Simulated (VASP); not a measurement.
Computed with LDA (Ceperley-Alder, Perdew-Zunger), VASP's LDA PAW potentials (set 64) (plane waves; VASP).

A VASP calculation is set up with these files.

**INCAR**
```
! general
SYSTEM   =  MoSe2
PREC     =  Accurate
ENCUT    =  300   ! plane-wave cut-off (eV)
LREAL    =  .False.
LASPH    =  .True.   ! aspherical one-centre terms

! electronic loop
EDIFF    =  1E-6   ! SCF stop (eV)
NELM     =  100   ! most electronic steps
ALGO     =  Normal
LMAXMIX  =  4   ! l cut-off of mixed one-centre charges

! smearing
ISMEAR   =  0   ! Gaussian
SIGMA    =  0.01   ! width (eV)

! ions
ISIF     =  2   ! forces and stress, cell fixed

! output
LWAVE    =  .False.
LCHARG   =  .False.
```

**KPOINTS**
```
Automatic mesh
0
Gamma
12 12 3
0 0 0
```

POSCAR:
```
MoSe2
1
    3.2535320000     0.0000000000     0.0000000000
   -1.6267660000     2.8176420000     0.0000000000
    0.0000000000     0.0000000000    13.5939080000
Mo Se
2 4
Direct
  0.0000000000   0.0000000000   0.2500000000
  0.0000000000   0.0000000000   0.7500000000
  0.3333330000   0.6666670000   0.3689500000
  0.6666670000   0.3333330000   0.6310500000
  0.6666670000   0.3333330000   0.8689500000
  0.3333330000   0.6666670000   0.1310500000
```

POTCAR, in this order: Mo_sv Se (LDA.64 set). Program: vasp_std.

At this cut-off the stress carries a Pulay error, which pulls relaxed volumes low.

### Question
Estimate the energy per atom (σ→0), pressure.

### Answer

| Item | Value |
|---|---|
| energy per atom (σ→0) | -7520 meV/atom |
| pressure | 3.15 GPa |

File OSZICAR:
```
...
DAV:   8    -0.451215042859E+02    0.29064E+00   -0.11968E+00  2887   0.612E+00    0.162E+00
DAV:   9    -0.451227330403E+02   -0.12288E-02   -0.10077E-01  2993   0.147E+00    0.753E-01
DAV:  10    -0.451192184050E+02    0.35146E-02   -0.19887E-02  3032   0.872E-01    0.933E-02
DAV:  11    -0.451192875494E+02   -0.69144E-04   -0.64019E-04  2835   0.135E-01    0.370E-02
DAV:  12    -0.451192833895E+02    0.41599E-05   -0.68907E-05  3012   0.452E-02    0.164E-02
DAV:  13    -0.451192833559E+02    0.33554E-07   -0.28857E-05  2804   0.279E-02    0.146E-02
DAV:  14    -0.451192832310E+02    0.12491E-06   -0.31110E-06  2281   0.113E-02
   1 F= -.45119283E+02 E0= -.45119283E+02  d E =-.178013-154
```

The structure is a computed database's MoSe2 entry with its cell scaled, so the pressure is that of a scaled cell, not of the entry's own; how it stands against other phases isn't given here. Neither the cell nor the atoms were relaxed at this level.
